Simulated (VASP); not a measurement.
Write the native input for VASP 6.6.1 that does the following.

```
Task                   : relaxation of cell and atoms
Functional             : LDA
Potentials or basis    : VASP PAW LDA potentials, release 64 (Mg, Ti_sv)
Cutoff                 : 600 eV
k mesh                 : 7 × 7 × 9
Occupations            : fermi-dirac, width 0.05 eV
Spin                   : no spin polarisation
Further INCAR settings : ALGO = Normal; EDIFF = 1e-06; IBRION = 2; EDIFFG = -0.01; NSW = 60; ISIF = 3
```

The structure of MgTi2 lies in POSCAR:

```
MgTi2
1.0
    4.7462400000      0.0000000000      0.0000000000
   -2.3731200000      4.1103700000      0.0000000000
    0.0000000000      0.0000000000      2.8144500000
Mg Ti
1 2
Direct
    0.0000000000      0.0000000000      0.0000000000
    0.3333300000      0.6666700000      0.5000000000
    0.6666700000      0.3333300000      0.5000000000
```

The cell was built by a generator and needn't be a form met in nature.

These files were run (other wordings do the same):

INCAR

```
ALGO = Normal
EDIFF = 1E-6
EDIFFG = -0.01
ENCUT = 600
GGA = CA
IBRION = 2
ISIF = 3
ISMEAR = -1
LASPH = True
LCHARG = False
LREAL = False
LWAVE = False
NELM = 80
NSW = 60
PREC = Accurate
PSTRESS = 0
SIGMA = 0.05
```

KPOINTS

```
k-points
0
Gamma
  7 7 9
```

Potentials or basis: VASP PAW LDA potentials, release 64 (Mg, Ti_sv).

Launch:

```bash
$ cat potpaw_LDA.64/Mg/POTCAR potpaw_LDA.64/Ti_sv/POTCAR > POTCAR
$ mpirun -np 1 vasp_std > vasp.out
```

Results of the run:

* Relaxed volume: 16.84 Å³/atom
* Relaxed cell: a = 4.611 Å, b = 4.611 Å, c = 2.743 Å, α = 90.00°, β = 90.00°, γ = 120.00°
* Space group after relaxing (to 0.05 Å): P6/mmm (No. 191)
* Energy gained by relaxing: 31.1 meV/atom
* Ionic steps: 7
* Pressure after relaxing: 0.0 GPa
* Band gap on the k mesh: none (metal or under the smearing width)

It took 3.7 min on 1 thread of Intel(R) Xeon(R) Platinum 8559C (Emerald Rapids), on a shared host, peak memory 0.24 GiB.
